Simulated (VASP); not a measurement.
A convergence study with VASP on TiB2 (AlB2 type): a few settings are varied, all else stays as given below, so the limit is that of these other settings. The cell's lengths are 1 % over those of the tabulated start and one atom is moved, so it is off equilibrium.

```yaml
crystal:
  lattice:
    - [1.53015, -2.65030, 0.00000]
    - [1.53015, 2.65030, 0.00000]
    - [0.00000, 0.00000, 3.26230]
  atoms:
    - { symbol: Ti, position: [0.00000, 0.00000, 0.00000] }
    - { symbol: B, position: [0.33333, 0.66667, 0.50000] }
    - { symbol: B, position: [0.68647, 0.35313, 0.50000] }
```

These are PBE GGA, VASP's PBE PAW potentials (set 64) (plane waves; VASP) values and carry that method's errors. The last row used: 900 eV cut-off, 10×10×8 Γ-centred mesh, first-order Methfessel-Paxton smearing of 0.10 eV, potentials Ti_sv B_h.

Energies of different potentials or hybrids have different zeros.

| setting | E (eV/atom) | pressure (GPa) | largest force (eV/Å) | plane waves |
|---|---|---|---|---|
| ENCUT = 300, POTCAR Ti_sv B | -8.1129 | -7.97 | 1.022 | 327 |
| ENCUT = 400, POTCAR Ti_sv B | -8.1227 | -6.81 | 1.030 | 494 |
| ENCUT = 520, POTCAR Ti_sv B | -8.1244 | -6.52 | 1.029 | 726 |
| ENCUT = 700, POTCAR Ti_sv B | -8.1256 | -6.51 | 1.028 | 1142 |
| ENCUT = 900, POTCAR Ti_sv B | -8.1258 | -6.46 | 1.028 | 1660 |
| ENCUT = 300, POTCAR Ti B | -8.0742 | -8.32 | 1.012 | 327 |
| ENCUT = 400, POTCAR Ti B | -8.0827 | -6.62 | 1.022 | 494 |
| ENCUT = 520, POTCAR Ti B | -8.0829 | -6.65 | 1.021 | 726 |
| ENCUT = 700, POTCAR Ti B | -8.0839 | -6.63 | 1.020 | 1142 |
| ENCUT = 900, POTCAR Ti B | -8.0840 | -6.61 | 1.020 | 1660 |
| ENCUT = 300, POTCAR Ti_pv B | ___ | ___ | ___ | 327 |
| ENCUT = 400, POTCAR Ti_pv B | -8.1097 | -6.37 | 1.028 | 494 |
| ENCUT = 700, POTCAR Ti_pv B | -8.1112 | -6.35 | 1.026 | 1142 |
| ENCUT = 900, POTCAR Ti_pv B | -8.1112 | -6.33 | 1.026 | 1660 |
| ENCUT = 300, POTCAR Ti_sv B_s | -8.1143 | -6.70 | 1.026 | 327 |
| ENCUT = 400, POTCAR Ti_sv B_s | -8.1187 | -6.85 | 1.029 | 494 |
| ENCUT = 520, POTCAR Ti_sv B_s | -8.1223 | -6.38 | 1.031 | 726 |
| ENCUT = 700, POTCAR Ti_sv B_s | -8.1228 | -6.33 | 1.031 | 1142 |
| ENCUT = 900, POTCAR Ti_sv B_s | ___ | ___ | 1.030 | 1660 |
| ENCUT = 300, POTCAR Ti_sv B_h | -7.9230 | -18.02 | 0.933 | 327 |
| ENCUT = 400, POTCAR Ti_sv B_h | -8.0275 | -14.06 | 1.073 | 494 |
| ENCUT = 520, POTCAR Ti_sv B_h | -8.0922 | -9.71 | 1.028 | 726 |
| ENCUT = 700, POTCAR Ti_sv B_h | -8.1216 | -7.27 | 1.028 | 1142 |
| ENCUT = 900, POTCAR Ti_sv B_h | -8.1253 | -6.60 | 1.024 | 1660 |

Question: Some entries are withheld; supply them.

Answer: 
- ENCUT = 300, POTCAR Ti_pv B, E (eV/atom): -8.1006
- ENCUT = 300, POTCAR Ti_pv B, pressure (GPa): -8.44
- ENCUT = 300, POTCAR Ti_pv B, largest force (eV/Å): 1.017
- ENCUT = 900, POTCAR Ti_sv B_s, E (eV/atom): -8.1229
- ENCUT = 900, POTCAR Ti_sv B_s, pressure (GPa): -6.30

Left out are rungs that failed or repeat a setting and relaxations that didn't move; long series are thinned to 24 rows.

The compound is TiB2 in the AlB2 type structure. The cell was not relaxed at this level, it is distorted from the ideal structure.
